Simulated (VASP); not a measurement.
## Te: the band gap up a ladder of functionals

Aim: the band gap of Te at many levels of theory on one cell, with the cost of each. The levels: LDA, PBEsol, PBE, r2SCAN, TB-mBJ, TPSS, HSE06, B3LYP, HSE03, HSEsol, r2SCAN0, PBE + SOC, HSE06 + SOC and TB-mBJ + SOC. The start is a cell from a database of measured crystal structures.

Main program and level: VASP 6.6.1; LDA; plane waves and PAW (Te), in the first sound run; inputs show where later runs differ.

## (1) The structure

It takes space group P3_121 (No. 152, trigonal). Conventional cell: a = 4.457 Å, b = 4.457 Å, c = 5.929 Å, α = 90.00°, β = 90.00°, γ = 120.00°. Te has 2 Te at 2.84 Å nearest.

Structure file:

```xyz
3
Lattice="4.4572 0.0000 0.0000 -2.2286 3.8600 0.0000 0.0000 0.0000 5.9290" Properties=species:S:1:pos:R:3 pbc="T T T"
Te    1.1736    0.0000    1.9763
Te   -0.5868    1.0164    3.9527
Te    1.6418    2.8437    0.0000
```

## (2) Bands with LDA, k 4×4×3

The mesh alone shows little of the dispersion and can miss band extrema, so KPOINTS_OPT adds a path through the symmetry points after the self-consistent cycle. LDA, the lowest rung, knows the local density alone.

INCAR reads:

```
SYSTEM = Te
PREC = Accurate
ENCUT = 400
EDIFF = 1E-06
NELM = 100
ISMEAR = 0
SIGMA = 0.02
LREAL = .FALSE.
ALGO = Normal
GGA = CA
NBANDS = 22
LORBIT = 11
LWAVE = .FALSE.
LCHARG = .FALSE.
KPAR = 4
```

POSCAR reads:

```
Te
1.0
    4.4572000000      0.0000000000      0.0000000000
   -2.2286000000      3.8600484297      0.0000000000
    0.0000000000      0.0000000000      5.9290000000
Te
3
Direct
    0.2633000000      0.0000000000      0.3333333333
    0.0000000000      0.2633000000      0.6666666667
    0.7367000000      0.7367000000      0.0000000000
```

KPOINTS reads:

```
Automatic mesh
0
Gamma
4 4 3
0 0 0
```

KPOINTS_OPT reads:

```
Line mode
16
Line-mode
Reciprocal
  0.00000000   0.00000000   0.00000000 GAMMA
  0.50000000   0.00000000   0.00000000 M

  0.50000000   0.00000000   0.00000000 M
  0.33333333   0.33333333   0.00000000 K

  0.33333333   0.33333333   0.00000000 K
  0.00000000   0.00000000   0.00000000 GAMMA

  0.00000000   0.00000000   0.00000000 GAMMA
  0.00000000   0.00000000   0.50000000 A

  0.00000000   0.00000000   0.50000000 A
  0.50000000   0.00000000   0.50000000 L

  0.50000000   0.00000000   0.50000000 L
  0.33333333   0.33333333   0.50000000 H

  0.33333333   0.33333333   0.50000000 H
  0.00000000   0.00000000   0.50000000 A

  0.50000000   0.00000000   0.50000000 L
  0.50000000   0.00000000   0.00000000 M

  0.33333333   0.33333333   0.00000000 K
  0.33333333   0.33333333   0.50000000 H
```

Potentials, in the order of the species: Te (PBE family, release 64).

On the command line:

```bash
> mpirun -np 4 vasp_std
```

Numbers of over 12 decimals in the logs are rounded to 6 here.

The program printed:

```text
[banner, memory and clock lines left out]
running    4 mpi-ranks, on    1 nodes
 distrk:  each k-point on    1 cores,    4 groups
 distr:  one band on    1 cores,    1 groups

 POSCAR found type information on POSCAR Te
 POSCAR found :  1 types and       3 ions
|                                                                             |
|               ----> ADVICE to this user running VASP <----                  |
|                                                                             |
|     You enforced a specific xc type in the INCAR file but a different       |
|     [... a line on the potential file left out ...]
|     I HOPE YOU KNOW WHAT YOU ARE DOING!                                     |
|                                                                             |

 LDA part: xc-table for (Slater(with rela. corr.)+CA(PZ))
 , standard interpolation
 POSCAR, INCAR and KPOINTS ok, starting setup
 FFT: planning ... GRIDC
 FFT: planning ... GRID_SOFT
 FFT: planning ... GRID
 WAVECAR not read
 entering main loop
       N       E                     dE             d eps       ncg     rms          rms(c)
DAV:   1     0.574882557310E+02    0.57488E+02   -0.52916E+03   396   0.532E+02
DAV:   2    -0.742880972347E+01   -0.64917E+02   -0.61242E+02   530   0.102E+02
DAV:   3    -0.113158315045E+02   -0.38870E+01   -0.38536E+01   486   0.257E+01
DAV:   4    -0.113870355197E+02   -0.71204E-01   -0.71197E-01   470   0.404E+00
DAV:   5    -0.113884750811E+02   -0.14396E-02   -0.14395E-02   506   0.521E-01    0.122E+01
DAV:   6    -0.113463958453E+02    0.42079E-01   -0.17186E-02   450   0.604E-01    0.771E+00
DAV:   7    -0.113315251029E+02    0.14871E-01   -0.41310E-02   480   0.860E-01    0.311E-01
DAV:   8    -0.113304502497E+02    0.10749E-02   -0.72820E-03   432   0.376E-01    0.140E-01
DAV:   9    -0.113304668058E+02   -0.16556E-04   -0.21476E-04   486   0.689E-02    0.102E-01
DAV:  10    -0.113304690164E+02   -0.22106E-05   -0.12696E-05   478   0.192E-02    0.360E-02
DAV:  11    -0.113304649923E+02    0.40242E-05   -0.63404E-06   468   0.121E-02    0.641E-03
DAV:  12    -0.113304648565E+02    0.13576E-06   -0.84527E-07   270   0.428E-03
   1 F= -.11330465E+02 E0= -.11330465E+02  d E =-.135738E-20
 Start KPOINTS_OPT (optional k-point list driver)
k-point batch [1-9\144]
       N       E                     dE             ncg
DAV:   1     0.712876278662E+03    0.73183E+02      396
DAV:   2     0.987446746519E+02   -0.61413E+03      546
DAV:   3     0.533676623730E+02   -0.45377E+02      444
DAV:   4     0.526203764331E+02   -0.74729E+00      478
DAV:   5     0.526019871698E+02   -0.18389E-01      456
DAV:   6     0.526010904151E+02   -0.89675E-03      520
DAV:   7     0.526010821175E+02   -0.82976E-05      452
DAV:   8     0.526010817307E+02   -0.38685E-06      370
[...]
k-point batch [136-144\144]
       N       E                     dE             ncg
DAV:   1     0.576214693231E+03   -0.37722E+04      396
DAV:   2     0.207218756137E+02   -0.55549E+03      508
DAV:   3    -0.118152314411E+02   -0.32537E+02      498
DAV:   4    -0.124173088710E+02   -0.60208E+00      510
DAV:   5    -0.124253140304E+02   -0.80052E-02      498
DAV:   6    -0.124256565901E+02   -0.34256E-03      548
DAV:   7    -0.124256677571E+02   -0.11167E-04      450
DAV:   8    -0.124256683264E+02   -0.56935E-06      372
```

Wall time 48 s (4 MPI ranks of AMD EPYC 7R43, shared host); peak memory 0.61 GiB; 3.1 min of CPU time.

Lines that name or quote the potential files are left out of all logs, and their timing lines are given in words.

From OUTCAR (step 2):

```text
ion  position               nearest neighbor table
   1  0.263  0.000  0.333-   3 2.84   2 2.84   3 3.49   3 3.49   2 3.49   2 3.49
   2  0.000  0.263  0.667-   3 2.84   1 2.84   3 3.49   3 3.49   1 3.49   1 3.49
   3  0.737  0.737  0.000-   2 2.84   1 2.84   1 3.49   2 3.49   2 3.49   1 3.49

  LATTYP: Found a hexagonal cell.
 ALAT       =     4.4572000000
 C/A-ratio  =     1.3302073050

 Subroutine GETGRP returns: Found  6 space group operations
 (whereof  2 operations were pure point group operations)

The static configuration has the point symmetry C_2 .
 The point group associated with its full space group is D_3 .

 Found      9 irreducible k-points:

   k-points           NKPTS =      9   k-points in BZ     NKDIM =      9   number of bands    NBANDS=     22

   dimension x,y,z NGX =    30 NGY =   30 NGZ =   40
   dimension x,y,z NGXF=    60 NGYF=   60 NGZF=   80

   ENCUT  =  400.0 eV  29.40 Ry    5.42 a.u.   7.27  7.27  9.67*2*pi/ulx,y,z

   NELECT =      18.0000    total number of electrons

 k-points in reciprocal lattice and weights: Automatic mesh
   0.00000000  0.00000000  0.00000000       0.021
   0.25000000  0.00000000  0.00000000       0.125
   0.50000000  0.00000000  0.00000000       0.062
   0.25000000  0.25000000  0.00000000       0.125
   0.00000000  0.00000000  0.33333333       0.042
   0.25000000  0.00000000  0.33333333       0.125
   0.00000000  0.25000000  0.33333333       0.125
   0.50000000  0.00000000  0.33333333       0.125
   0.25000000  0.25000000  0.33333333       0.250

 average (electrostatic) potential at core
       1 -88.8456       2 -88.8456       3 -88.8456

 E-fermi :   5.5022

 k-point     1 :       0.0000    0.0000    0.0000
  band No.  band energies     occupation
    ...
      5       2.8453      2.00000
      6       2.8453      2.00000
      7       3.9975      2.00000
      8       3.9975      2.00000
      9       4.9195      2.00000
     10       6.6489      0.00000
     11       6.6489      0.00000
     12       7.2811      0.00000
     13      10.5320      0.00000
     14      10.5320      0.00000
    ...

 k-point     2 :       0.2500    0.0000    0.0000
  band No.  band energies     occupation
    ...
      5       1.7487      2.00000
      6       2.2847      2.00000
      7       4.0682      2.00000
      8       4.6173      2.00000
      9       4.8448      2.00000
     10       6.5317      0.00000
     11       6.7429      0.00000
     12       7.6171      0.00000
     13       9.4338      0.00000
     14      10.8545      0.00000
    ...

 k-point     3 :       0.5000    0.0000    0.0000
  band No.  band energies     occupation
    ...
      5       1.2067      2.00000
      6       2.1128      2.00000
      7       2.1563      2.00000
      8       4.5292      2.00000
      9       4.8089      2.00000
     10       6.5375      0.00000
     11       6.6423      0.00000
     12       8.6015      0.00000
     13       9.3855      0.00000
     14      12.8457      0.00000
    ...

  Total       -0.6039176     -0.6039176     -0.6584277      0.0000000      0.0000000      0.0000000
  in kB       -9.4853188     -9.4853188    -10.3414723      0.0000000      0.0000000      0.0000000
  external PRESSURE =      -9.7707033 kB  Pullay stress =       0.0000000 kB

  energy-cutoff  :      400.00
  volume of cell :      102.01
      direct lattice vectors                 reciprocal lattice vectors
     4.457200000  0.000000000  0.000000000     0.224356098  0.129532054  0.000000000
    -2.228600000  3.860048430  0.000000000     0.000000000  0.259064107  0.000000000
     0.000000000  0.000000000  5.929000000     0.000000000  0.000000000  0.168662506

 POSITION                                       TOTAL-FORCE (eV/Angst)
 -----------------------------------------------------------------------------------
      1.17358      0.00000      1.97633         0.254912     -0.000000     -0.000000
     -0.58679      1.01635      3.95267        -0.127456      0.220760      0.000000
      1.64181      2.84370      0.00000        -0.127456     -0.220760      0.000000
 -----------------------------------------------------------------------------------
    total drift:                               -0.000000     -0.000000     -0.000000

  FREE ENERGIE OF THE ION-ELECTRON SYSTEM (eV)
  ---------------------------------------------------
  free  energy   TOTEN  =       -11.3304648565 eV

  energy  without entropy=      -11.3304648565  energy(sigma->0) =      -11.33046486

 total charge
# of ion       s       p       d       tot
------------------------------------------
    1        1.440   1.822   0.043   3.306
    2        1.440   1.822   0.043   3.306
    3        1.440   1.822   0.043   3.306
--------------------------------------------------
tot          4.321   5.465   0.130   9.917

[... 3 further parts left out ...]
```

Spin-orbit coupling is off here; with elements this heavy it splits and shifts levels by tenths of an eV or more. The PAW data sets were made with PBE, though LDA sets exist; this is a small mismatch.

This step gave:

| Item | Value |
| --- | --- |
| SCF cycles | 12 |
| electrons | 18 |
| bands | 22 |
| irreducible k-points | 9 |
| symmetry operations | 6 |
| free energy (TOTEN) | -11.33 eV |
| Fermi energy | 5.502 eV |
| pressure | -0.9771 GPa |
| metallic | no |
| least gap on mesh and path | 0.06000 eV |
| least direct gap on mesh and path | 0.09640 eV |
| valence top at k | 0.3333, 0.3333, 0.4667 |
| conduction bottom at k | 0.3333, 0.3333, 0.5 |
| least direct gap at k | 0.3333, 0.3333, 0.5 |

The electronic bands at the labelled points (eV, zero at the valence-band top; v1 is the highest filled band, c1 the lowest empty one):

```tsv
point	v4	v3	v2	v1	c1	c2	c3	c4
Γ	-2.84	-1.69	-1.69	-0.77	0.96	0.96	1.59	4.84
0.47 of the way	-3.35	-1.47	-1.07	-0.85	0.84	1.04	1.79	3.85
M	-3.57	-3.53	-1.16	-0.88	0.85	0.96	2.91	3.70
0.47 of the way	-3.45	-3.41	-1.90	-1.81	1.63	2.00	3.52	3.62
K	-3.11	-3.11	-2.93	-2.67	2.82	2.82	3.17	4.72
0.47 of the way	-3.10	-1.96	-1.54	-1.53	1.59	1.67	2.02	4.13
Γ	-2.84	-1.69	-1.69	-0.77	0.96	0.96	1.59	4.84
0.47 of the way	-2.54	-1.54	-1.53	-0.82	0.68	0.72	1.13	4.36
A	-2.70	-1.36	-1.09	-1.09	0.48	0.50	0.50	3.95
0.53 of the way	-3.24	-2.10	-1.92	-1.32	1.27	1.90	2.14	4.39
L	-3.71	-2.44	-2.09	-0.26	0.70	1.88	2.50	4.45
0.47 of the way	-4.37	-1.54	-1.45	-0.16	0.67	1.59	2.10	4.73
H	-5.04	-1.08	-0.04	-0.04	0.06	1.39	1.39	5.75
0.53 of the way	-3.66	-2.01	-1.75	-0.85	0.74	2.03	2.22	4.51
A	-2.70	-1.36	-1.09	-1.09	0.48	0.50	0.50	3.95
jump to L	-3.71	-2.44	-2.09	-0.26	0.70	1.88	2.50	4.45
0.47 of the way	-3.59	-2.04	-1.85	-1.46	1.17	1.93	2.51	3.78
M	-3.57	-3.53	-1.16	-0.88	0.85	0.96	2.91	3.70
jump to K	-3.11	-3.11	-2.93	-2.67	2.82	2.82	3.17	4.72
0.53 of the way	-4.27	-2.51	-1.45	-0.98	1.58	2.28	2.38	5.25
H	-5.04	-1.08	-0.04	-0.04	0.06	1.39	1.39	5.75
```

Force by atom:

```tsv
atom	x (eV/Å)	y (eV/Å)	z (eV/Å)	size
Te1	0.255	0.000	0.000	0.255
Te2	-0.127	0.221	0.000	0.255
Te3	-0.127	-0.221	0.000	0.255
```

The gap is 0.06 eV, indirect. So small a gap away from the labelled points may be a crossing that the sampling misses.

## (3) Bands with PBEsol, k 4×4×3

This step: PBEsol; plane waves and PAW (Te) (VASP 6.6.1).

PBEsol restores the gradient expansion of exchange and is tuned for the cells of solids.

Changes to INCAR since step 2:

```diff
@@ -9,3 +9,3 @@
 ALGO = Normal
-GGA = CA
+GGA = PS
 NBANDS = 22
```

POSCAR is that of step 2.

KPOINTS is that of step 2.

KPOINTS_OPT is that of step 2.

On the command line:

```bash
> mpirun -np 4 vasp_std
```

The program printed:

```text
[banner, memory and clock lines left out]
running    4 mpi-ranks, on    1 nodes
 distrk:  each k-point on    1 cores,    4 groups
 distr:  one band on    1 cores,    1 groups

 POSCAR found type information on POSCAR Te
 POSCAR found :  1 types and       3 ions
 [... a notice as in an earlier step ...]

 LDA part: xc-table for (Slater+PW92), standard interpolation
 POSCAR, INCAR and KPOINTS ok, starting setup
 FFT: planning ... GRIDC
 FFT: planning ... GRID_SOFT
 FFT: planning ... GRID
 WAVECAR not read
 entering main loop
       N       E                     dE             d eps       ncg     rms          rms(c)
DAV:   1     0.580679165718E+02    0.58068E+02   -0.52878E+03   396   0.532E+02
DAV:   2    -0.659878970547E+01   -0.64667E+02   -0.60995E+02   530   0.102E+02
DAV:   3    -0.104659635977E+02   -0.38672E+01   -0.38342E+01   486   0.257E+01
DAV:   4    -0.105374702108E+02   -0.71507E-01   -0.71499E-01   470   0.404E+00
DAV:   5    -0.105389111434E+02   -0.14409E-02   -0.14409E-02   506   0.520E-01    0.126E+01
DAV:   6    -0.105037660797E+02    0.35145E-01   -0.16058E-02   450   0.603E-01    0.802E+00
DAV:   7    -0.104922838032E+02    0.11482E-01   -0.39175E-02   486   0.874E-01    0.328E-01
DAV:   8    -0.104912822452E+02    0.10016E-02   -0.70683E-03   432   0.370E-01    0.140E-01
DAV:   9    -0.104913032841E+02   -0.21039E-04   -0.21209E-04   486   0.693E-02    0.105E-01
DAV:  10    -0.104913135364E+02   -0.10252E-04   -0.18041E-05   464   0.228E-02    0.272E-02
DAV:  11    -0.104913089891E+02    0.45473E-05   -0.70759E-06   474   0.131E-02    0.603E-03
DAV:  12    -0.104913089219E+02    0.67158E-07   -0.90062E-07   276   0.457E-03
   1 F= -.10491309E+02 E0= -.10491309E+02  d E =-.359850E-16
 Start KPOINTS_OPT (optional k-point list driver)
k-point batch [1-9\144]
       N       E                     dE             ncg
DAV:   1     0.733524496491E+03    0.93831E+02      396
DAV:   2     0.120947088620E+03   -0.61258E+03      546
DAV:   3     0.757456593047E+02   -0.45201E+02      444
DAV:   4     0.749924018749E+02   -0.75326E+00      478
DAV:   5     0.749738202150E+02   -0.18582E-01      444
DAV:   6     0.749729182550E+02   -0.90196E-03      532
DAV:   7     0.749729099590E+02   -0.82960E-05      440
DAV:   8     0.749729095733E+02   -0.38564E-06      370
[...]
k-point batch [136-144\144]
       N       E                     dE             ncg
DAV:   1     0.597080042567E+03   -0.37513E+04      396
DAV:   2     0.429353443838E+02   -0.55414E+03      508
DAV:   3     0.104642363488E+02   -0.32471E+02      498
DAV:   4     0.985810915322E+01   -0.60613E+00      502
DAV:   5     0.984808353823E+01   -0.10026E-01      498
DAV:   6     0.984764292421E+01   -0.44061E-03      554
DAV:   7     0.984763155496E+01   -0.11369E-04      458
DAV:   8     0.984763098429E+01   -0.57067E-06      378
```

Elapsed: 49 s, on 4 MPI ranks; peak memory 0.64 GiB; 3.2 min of CPU time.

OUTCAR, selected parts (step 3):

```text
 Found      9 irreducible k-points:

   NELECT =      18.0000    total number of electrons

 E-fermi :   5.6215

 k-point     1 :       0.0000    0.0000    0.0000
  band No.  band energies     occupation
    ...
      5       2.9826      2.00000
      6       2.9826      2.00000
      7       4.1289      2.00000
      8       4.1289      2.00000
      9       5.0544      2.00000
     10       6.7992      0.00000
     11       6.7992      0.00000
     12       7.4301      0.00000
     13      10.6428      0.00000
     14      10.6428      0.00000
    ...

 k-point     2 :       0.2500    0.0000    0.0000
  band No.  band energies     occupation
    ...
      5       1.8818      2.00000
      6       2.4162      2.00000
      7       4.2017      2.00000
      8       4.7506      2.00000
      9       4.9786      2.00000
     10       6.6799      0.00000
     11       6.8923      0.00000
     12       7.7680      0.00000
     13       9.5502      0.00000
     14      10.9716      0.00000
    ...

  Total       -0.1406855     -0.1406855     -0.1048426      0.0000000     -0.0000000      0.0000000
  in kB       -2.2096512     -2.2096512     -1.6466905      0.0000000     -0.0000000      0.0000000
  external PRESSURE =      -2.0219977 kB  Pullay stress =       0.0000000 kB

 POSITION                                       TOTAL-FORCE (eV/Angst)
 -----------------------------------------------------------------------------------
      1.17358      0.00000      1.97633         0.277827     -0.000000      0.000000
     -0.58679      1.01635      3.95267        -0.138914      0.240605      0.000000
      1.64181      2.84370      0.00000        -0.138914     -0.240605      0.000000
 -----------------------------------------------------------------------------------
    total drift:                               -0.000000     -0.000001     -0.000000

  FREE ENERGIE OF THE ION-ELECTRON SYSTEM (eV)
  ---------------------------------------------------
  free  energy   TOTEN  =       -10.4913089219 eV

  energy  without entropy=      -10.4913089219  energy(sigma->0) =      -10.49130892

 total charge
# of ion       s       p       d       tot
------------------------------------------
    1        1.433   1.817   0.044   3.294
    2        1.433   1.817   0.044   3.294
    3        1.433   1.817   0.044   3.294
--------------------------------------------------
tot          4.298   5.452   0.132   9.881

[... 9 parts as in an earlier step ...]

[... 5 further parts left out ...]
```

The PAW data sets were made with PBE, which is usual practice but a small mismatch for other functionals.

Numbers from this step:

| Property | Result |
| --- | --- |
| free energy (TOTEN) | -10.49 eV |
| Fermi energy | 5.622 eV |
| pressure | -0.2022 GPa |
| least gap on mesh and path | 0.07130 eV |
| least direct gap on mesh and path | 0.1076 eV |

Electronic bands along the path, in eV, zero at the valence-band top; v1 is the highest filled band, c1 the lowest empty one:

```tsv
point	v4	v3	v2	v1	c1	c2	c3	c4
Γ	-2.84	-1.70	-1.70	-0.77	0.97	0.97	1.61	4.82
0.47 of the way	-3.36	-1.48	-1.08	-0.85	0.85	1.06	1.80	3.83
M	-3.58	-3.54	-1.16	-0.88	0.86	0.96	2.89	3.73
0.47 of the way	-3.45	-3.41	-1.91	-1.81	1.63	2.01	3.55	3.60
K	-3.12	-3.12	-2.93	-2.67	2.83	2.83	3.19	4.70
0.47 of the way	-3.11	-1.97	-1.55	-1.54	1.60	1.68	2.03	4.11
Γ	-2.84	-1.70	-1.70	-0.77	0.97	0.97	1.61	4.82
0.47 of the way	-2.55	-1.55	-1.53	-0.83	0.69	0.73	1.14	4.33
A	-2.70	-1.37	-1.09	-1.09	0.49	0.51	0.51	3.91
0.53 of the way	-3.25	-2.11	-1.92	-1.32	1.27	1.92	2.16	4.37
L	-3.71	-2.45	-2.10	-0.26	0.71	1.89	2.51	4.43
0.47 of the way	-4.38	-1.54	-1.45	-0.16	0.68	1.60	2.11	4.71
H	-5.04	-1.09	-0.04	-0.04	0.07	1.40	1.40	5.73
0.53 of the way	-3.67	-2.01	-1.75	-0.85	0.75	2.04	2.23	4.49
A	-2.70	-1.37	-1.09	-1.09	0.49	0.51	0.51	3.91
jump to L	-3.71	-2.45	-2.10	-0.26	0.71	1.89	2.51	4.43
0.47 of the way	-3.60	-2.04	-1.85	-1.46	1.17	1.95	2.52	3.77
M	-3.58	-3.54	-1.16	-0.88	0.86	0.96	2.89	3.73
jump to K	-3.12	-3.12	-2.93	-2.67	2.83	2.83	3.19	4.70
0.53 of the way	-4.27	-2.52	-1.45	-0.98	1.59	2.29	2.40	5.23
H	-5.04	-1.09	-0.04	-0.04	0.07	1.40	1.40	5.73
```

Force by atom:

```tsv
atom	x (eV/Å)	y (eV/Å)	z (eV/Å)	size
Te1	0.278	0.000	0.000	0.278
Te2	-0.139	0.241	0.000	0.278
Te3	-0.139	-0.241	0.000	0.278
```

The gap is 0.07 eV, indirect. So small a gap away from the labelled points may be a crossing that the sampling misses. Against LDA that is +0.01 eV; the cost is about the same.

[end of part 1 of 6]

[Lines on the potential files, build, host, timing and source positions are cut from VASP's logs without a mark.]

[Logs are printed without paths, hosts, clocks, repeated set-up lines and the standing remarks that a program may print on its own settings, such as how far it seeks lower states.]

[Hosts, paths, dates, database ids (printed as entryN), source tags and the programs' standing remarks are cut or masked in the printed files.]

[Measured values are set beside computed ones only where the two were judged alike; some that the calculation misses by far are left out.]

[In band tables of VASP the shares of atoms and orbitals are scaled to a sum of 1 inside the atoms' spheres.]
